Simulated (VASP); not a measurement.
VASP ran on this input.

### KPOINTS
```
Automatic mesh
0
Monkhorst-Pack
7 6 2
0 0 0
```

File POSCAR:
```
TcO2
1
    2.5989580000     0.0000000000     0.0000000000
   -1.2994790000     2.2507640000     0.0000000000
    0.0000000000     0.0000000000     4.1926590000
Tc O
1 2
Direct
  0.0000000000   0.0000000000   0.0000000000
  0.3333330000   0.6666670000   0.2520000000
  0.6666670000   0.3333330000   0.7480000000
```

**INCAR**
```
SYSTEM = TcO2
PREC = Accurate
ENCUT = 520
EDIFF = 1E-6
NELM = 100
ALGO = Normal
LREAL = .FALSE.
LASPH = .TRUE.
ISMEAR = 0
SIGMA = 0.05
GGA = PE
LMAXMIX = 4
LWAVE = .FALSE.
LCHARG = .FALSE.
ISIF = 2
```

POTCAR, in this order: Tc_pv O (PBE.64 set). Program: vasp_std.

What VASP printed:

### standard output
```
 POSCAR found type information on POSCAR TcO
 POSCAR found :  2 types and       3 ions
 Reading from existing POTCAR
 Reading from existing POTCAR
 LDA part: xc-table for (Slater+PW92), standard interpolation

 -----------------------------------------------------------------------------
|                                                                             |
|           W    W    AA    RRRRR   N    N  II  N    N   GGGG   !!!           |
|           W    W   A  A   R    R  NN   N  II  NN   N  G    G  !!!           |
|           W    W  A    A  R    R  N N  N  II  N N  N  G       !!!           |
|           W WW W  AAAAAA  RRRRR   N  N N  II  N  N N  G  GGG   !            |
|           WW  WW  A    A  R   R   N   NN  II  N   NN  G    G                |
|           W    W  A    A  R    R  N    N  II  N    N   GGGG   !!!           |
|                                                                             |
|     Your reciprocal lattice and k-lattice belong to different lattice       |
|     classes:                                                                |
|                                                                             |
|        The reciprocal lattice is hexagonal,                                 |
|        whereas your k-lattice is simple monoclinic.                         |
|                                                                             |
|     Results are often still useful ...                                      |
|                                                                             |
 -----------------------------------------------------------------------------

 POSCAR, INCAR and KPOINTS ok, starting setup
 WAVECAR not read
 entering main loop
       N       E                     dE             d eps       ncg     rms          rms(c)
DAV:   1     0.256989011381E+03    0.25699E+03   -0.15904E+04  1352   0.160E+03
DAV:   2    -0.180000337666E+02   -0.27499E+03   -0.27275E+03  1720   0.446E+02
DAV:   3    -0.254535127066E+02   -0.74535E+01   -0.74086E+01  1400   0.855E+01
DAV:   4    -0.255049597284E+02   -0.51447E-01   -0.51443E-01  1680   0.738E+00
DAV:   5    -0.255052536679E+02   -0.29394E-03   -0.29394E-03  1416   0.507E-01    0.511E+01
DAV:   6    -0.211707284162E+02    0.43345E+01   -0.33984E+01  1344   0.625E+01    0.150E+01
DAV:   7    -0.207793546237E+02    0.39137E+00   -0.64512E+00  1352   0.279E+01    0.173E+01
DAV:   8    -0.206410441321E+02    0.13831E+00   -0.60247E-01  1344   0.903E+00    0.189E+00
DAV:   9    -0.206404227023E+02    0.62143E-03   -0.16305E-02  1368   0.140E+00    0.206E-01
DAV:  10    -0.206405266925E+02   -0.10399E-03   -0.33894E-04  1664   0.182E-01    0.181E-01
DAV:  11    -0.206404754238E+02    0.51269E-04   -0.61551E-05  1344   0.816E-02    0.411E-02
DAV:  12    -0.206404781268E+02   -0.27030E-05   -0.93673E-06  1368   0.319E-02    0.134E-02
DAV:  13    -0.206404772864E+02    0.84034E-06   -0.32265E-06   976   0.198E-02
   1 F= -.20640477E+02 E0= -.20639507E+02  d E =-.194072E-02
```

OUTCAR:
```
------------------------ aborting loop because EDIFF is reached ----------------------------------------
  FORCE on cell =-STRESS in cart. coord.  units (eV):
  Direction    XX          YY          ZZ          XY          YZ          ZX
  --------------------------------------------------------------------------------------
  Total       23.2907279     23.2907352     20.1298746      0.0000000      0.0000000      0.0000000
  in kB     1521.5102483   1521.5107196   1315.0216061      0.0000000      0.0000000      0.0000000
  external PRESSURE =    1452.6808580 kB  Pullay stress =       0.0000000 kB
  volume of cell :       24.53
      direct lattice vectors                 reciprocal lattice vectors
     2.598958000  0.000000000  0.000000000     0.384769588  0.222146791  0.000000000
    -1.299479000  2.250764000  0.000000000     0.000000000  0.444293582  0.000000000
     0.000000000  0.000000000  4.192659000     0.000000000  0.000000000  0.238512123
 POSITION                                       TOTAL-FORCE (eV/Angst)
 -----------------------------------------------------------------------------------
      0.00000      0.00000      0.00000        -0.000000      0.000000     -0.000000
     -0.00000      1.50051      1.05655        -0.000000      0.000000      7.917788
      1.29948      0.75025      3.13611         0.000000     -0.000000     -7.917788
 -----------------------------------------------------------------------------------
    total drift:                               -0.000000      0.000000      0.000000
  FREE ENERGIE OF THE ION-ELECTRON SYSTEM (eV)
  ---------------------------------------------------
  free  energy   TOTEN  =       -20.6404772864 eV

  energy  without entropy=      -20.6385365706  energy(sigma->0) =      -20.63950693
```
(Selected blocks of OUTCAR.)

Task: Read the log: what went wrong, and how is it fixed?

Result: The cause: the mesh has unequal divisions along equivalent axes and breaks the lattice's symmetry. It is also coarser along c (2 divisions instead of 4) and, where the divisions are even, shifted off Γ, so the differences below don't come from the broken symmetry alone. The run ends without an error. Against the sound run, the energy per atom (σ→0) stays essentially unchanged; the pressure goes up by 0.50 GPa; the largest force falls by 0.363 eV/Å. To mend it, correct KPOINTS.
**KPOINTS**
```
Automatic mesh
0
Gamma
7 7 4
0 0 0
```
The mended run (PBE GGA, plane waves, VASP's PBE PAW potentials (set 64)) converges, and its OSZICAR ends with
```
   1 F= -.20641845E+02 E0= -.20640167E+02  d E =-.335705E-02
```

The structure was generated: TcO2 was put into the CdI2 type (P-3m1), which need not be its known phase. The cell was not relaxed and is strongly compressed (about 145 GPa), with large forces on the oxygen atoms, so these values don't describe TcO2 at equilibrium. The electron count is odd and the run is not spin-polarised, which forces a metal.
